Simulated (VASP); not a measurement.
Output of a VASP run:

**OSZICAR**
```
       N       E                     dE             d eps       ncg     rms          rms(c)
DAV:   1     0.114158144980E+03    0.11416E+03   -0.64477E+03   778   0.130E+03
DAV:   2     0.368556834038E+01   -0.11047E+03   -0.10432E+03  1100   0.349E+02
DAV:   3    -0.830660196879E+01   -0.11992E+02   -0.11458E+02  1211   0.114E+02
DAV:   4    -0.857712018492E+01   -0.27052E+00   -0.26951E+00  1257   0.159E+01
DAV:   5    -0.857930791509E+01   -0.21877E-02   -0.21868E-02  1147   0.113E+00    0.186E+01
DAV:   6    -0.189689313281E+01    0.66824E+01   -0.19272E+01  1224   0.394E+01    0.191E+01
DAV:   7    -0.372228924607E+01   -0.18254E+01   -0.19396E+00  1101   0.138E+01    0.977E+00
DAV:   8    -0.418052639369E+01   -0.45824E+00   -0.52068E-01  1152   0.114E+01    0.162E+00
DAV:   9    -0.368055671772E+01    0.49997E+00   -0.35687E-01  1137   0.929E+00    0.614E-01
DAV:  10    -0.352218270101E+01    0.15837E+00   -0.21376E-01   806   0.670E+00    0.212E-01
DAV:  11    -0.369852549131E+01   -0.17634E+00   -0.12768E-01   818   0.487E+00    0.281E-01
DAV:  12    -0.370210186878E+01   -0.35764E-02   -0.47189E-03   825   0.951E-01    0.110E-01
DAV:  13    -0.370187277189E+01    0.22910E-03   -0.26885E-04  1114   0.220E-01    0.455E-02
DAV:  14    -0.370189528321E+01   -0.22511E-04   -0.47142E-04  1237   0.215E-01    0.923E-02
DAV:  15    -0.370190123430E+01   -0.59511E-05   -0.28166E-04  1197   0.177E-01    0.457E-03
DAV:  16    -0.370188355292E+01    0.17681E-04   -0.30663E-05   943   0.757E-02    0.280E-03
DAV:  17    -0.370189588508E+01   -0.12332E-04   -0.36850E-06  1121   0.266E-02    0.409E-03
DAV:  18    -0.370189411376E+01    0.17713E-05   -0.11708E-06  1161   0.169E-02    0.227E-03
DAV:  19    -0.370189586287E+01   -0.17491E-05   -0.35852E-07  1149   0.812E-03    0.772E-04
DAV:  20    -0.370189499478E+01    0.86809E-06   -0.64846E-08   553   0.387E-03    0.508E-04
DAV:  21    -0.370189561619E+01   -0.62141E-06   -0.26948E-08   448   0.289E-03    0.540E-04
DAV:  22    -0.370189530296E+01    0.31323E-06   -0.27862E-08   467   0.288E-03    0.321E-04
DAV:  23    -0.370189531613E+01   -0.13173E-07   -0.52618E-09   430   0.175E-03
   1 F= -.37018953E+01 E0= -.37018953E+01  d E =-.106983E-10
```

File OUTCAR:
```
------------------------ aborting loop because EDIFF is reached ----------------------------------------
  FORCE on cell =-STRESS in cart. coord.  units (eV):
  Direction    XX          YY          ZZ          XY          YZ          ZX
  --------------------------------------------------------------------------------------
  Total       -0.6574208     -0.6574208     -0.6574208     -0.0000000      0.0000000     -0.0000000
  in kB      -34.7944017    -34.7944017    -34.7944017     -0.0000000      0.0000000     -0.0000000
  external PRESSURE =     -34.7944017 kB  Pullay stress =       0.0000000 kB
  volume of cell :       30.27
      direct lattice vectors                 reciprocal lattice vectors
     0.000000000  2.473649763  2.473649763    -0.202130474  0.202130474  0.202130474
     2.473649763  0.000000000  2.473649763     0.202130474 -0.202130474  0.202130474
     2.473649763  2.473649763  0.000000000     0.202130474  0.202130474 -0.202130474
 POSITION                                       TOTAL-FORCE (eV/Angst)
 -----------------------------------------------------------------------------------
      0.00000      0.00000      0.00000        -0.000000     -0.000000     -0.000000
      2.47365      2.47365      2.47365         0.000000      0.000000      0.000000
 -----------------------------------------------------------------------------------
    total drift:                                0.000000      0.000000      0.000000
  FREE ENERGIE OF THE ION-ELECTRON SYSTEM (eV)
  ---------------------------------------------------
  free  energy   TOTEN  =        -3.7018953161 eV

  energy  without entropy=       -3.7018953161  energy(sigma->0) =       -3.70189532
```
(Selected blocks of OUTCAR.)

POSCAR:
```
EuO
1
    0.0000000000     2.4736497629     2.4736497629
    2.4736497629     0.0000000000     2.4736497629
    2.4736497629     2.4736497629     0.0000000000
Eu O
1 1
Direct
  0.0000000000   0.0000000000   0.0000000000
  0.5000000000   0.5000000000   0.5000000000
```

Reconstruct the remaining input files.

One answer among several that fit: the input of the run itself, MS2 meta-GGA, plane waves, VASP's PBE PAW potentials (set 64).

File KPOINTS:
```
Regular mesh
0
Gamma
9 9 9
```

### INCAR
```
! general
SYSTEM =EuO
PREC   =Accurate
ENCUT  =520   ! plane-wave cut-off (eV)
LREAL  =.False.   ! projection in real space or not
LASPH  =.True.   ! aspherical one-centre terms

! electronic loop
EDIFF  =1E-7
NELM   =100
ALGO   =Normal   ! blocked Davidson
LMAXMIX=6
LMIXTAU=.True.

! smearing
ISMEAR =0   ! Gaussian
SIGMA  =0.05

! functional
METAGGA=MS2

! ions
ISIF   =2   ! forces and stress, cell fixed

! output
LWAVE  =.False.
LCHARG =.False.
```

POTCAR, in this order: Eu_2 O (PBE.64 set). Program: vasp_std.

The 4f electrons are frozen in the core of the lanthanide potential, so 4f levels, which can set the real gap, and their magnetism are missing.

The compound is EuO in the rock salt structure. This cell is one point of a volume scan, at 1.03 of the reference volume.
